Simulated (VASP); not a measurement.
Here is the system:

```yaml
crystal:
  lattice:
    - [-1.62993, 1.62993, 1.62993]
    - [1.62993, -1.62993, 1.62993]
    - [1.62993, 1.62993, -1.62993]
  atoms:
    - { symbol: Ta, position: [0.00000, 0.00000, 0.00000] }
```

Calculation: LDA (Ceperley-Alder, Perdew-Zunger), VASP's LDA PAW potentials (set 64) (plane waves; VASP). Run with 480 eV cut-off, 18×18×18 Γ-centred mesh, first-order Methfessel-Paxton smearing of 0.10 eV, potentials Ta_pv.

Each row applies one change to this cell, which was relaxed at other settings and keeps the small stress of the first row; at a fixed cut-off the stress holds a Pulay part, so it need not integrate to ΔE exactly. Stress is in GPa, positive when the cell is compressed.

```json
[
 {"change": "none", "ΔE (meV/atom)": "0.0", "σxx": "-0.56", "σyy": "-0.56", "σzz": "-0.56", "largest shear component, with its sign (GPa)": "0.00", "largest force (eV/Å)": "0.000"},
 {"change": "biaxial strain of +0.5 % in the xy plane", "ΔE (meV/atom)": "1.8", "σxx": "-2.93", "σyy": "-2.93", "σzz": "-2.37", "largest shear component, with its sign (GPa)": "0.00", "largest force (eV/Å)": "0.000"},
 {"change": "biaxial strain of -0.5 % in the xy plane", "ΔE (meV/atom)": "0.8", "σxx": "1.92", "σyy": "1.92", "σzz": "1.36", "largest shear component, with its sign (GPa)": "0.00", "largest force (eV/Å)": "0.000"},
 {"change": "biaxial strain of +1.0 % in the xy plane", "ΔE (meV/atom)": "6.1", "σxx": "-5.18", "σyy": "-5.18", "σzz": "-4.06", "largest shear component, with its sign (GPa)": "0.00", "largest force (eV/Å)": "0.000"},
 {"change": "biaxial strain of -1.0 % in the xy plane", "ΔE (meV/atom)": "4.4", "σxx": "4.50", "σyy": "4.50", "σzz": "3.33", "largest shear component, with its sign (GPa)": "0.00", "largest force (eV/Å)": "0.000"},
 {"change": "biaxial strain of +1.5 % in the xy plane", "ΔE (meV/atom)": "12.9", "σxx": "-7.29", "σyy": "-7.29", "σzz": "-5.65", "largest shear component, with its sign (GPa)": "0.00", "largest force (eV/Å)": "0.000"},
 {"change": "biaxial strain of -1.5 % in the xy plane", "ΔE (meV/atom)": "10.6", "σxx": "7.18", "σyy": "7.18", "σzz": "5.33", "largest shear component, with its sign (GPa)": "0.00", "largest force (eV/Å)": "0.000"},
 {"change": "biaxial strain of +2.0 % in the xy plane", "ΔE (meV/atom)": "21.9", "σxx": "-9.28", "σyy": "-9.28", "σzz": "-7.22", "largest shear component, with its sign (GPa)": "0.00", "largest force (eV/Å)": "0.000"},
 {"change": "biaxial strain of -2.0 % in the xy plane", "ΔE (meV/atom)": "19.8", "σxx": "10.00", "σyy": "10.00", "σzz": "7.33", "largest shear component, with its sign (GPa)": "0.00", "largest force (eV/Å)": "0.000"},
 {"change": "biaxial strain of +2.5 % in the xy plane", "ΔE (meV/atom)": "33.1", "σxx": "-11.15", "σyy": "-11.15", "σzz": "-8.75", "largest shear component, with its sign (GPa)": "0.00", "largest force (eV/Å)": "0.000"},
 {"change": "biaxial strain of -2.5 % in the xy plane", "ΔE (meV/atom)": "31.9", "σxx": "12.97", "σyy": "12.97", "σzz": "9.37", "largest shear component, with its sign (GPa)": "0.00", "largest force (eV/Å)": "0.000"},
 {"change": "biaxial strain of +3.0 % in the xy plane", "ΔE (meV/atom)": "46.4", "σxx": "-12.93", "σyy": "-12.93", "σzz": "-10.23", "largest shear component, with its sign (GPa)": "0.00", "largest force (eV/Å)": "0.000"},
 {"change": "biaxial strain of -3.0 % in the xy plane", "ΔE (meV/atom)": "47.2", "σxx": "16.09", "σyy": "16.09", "σzz": "11.50", "largest shear component, with its sign (GPa)": "0.00", "largest force (eV/Å)": "0.000"}
]
```

Failed runs are left out, and for metals the shear rows, which the mesh's noise covers.

The compound is Ta in the bcc structure.
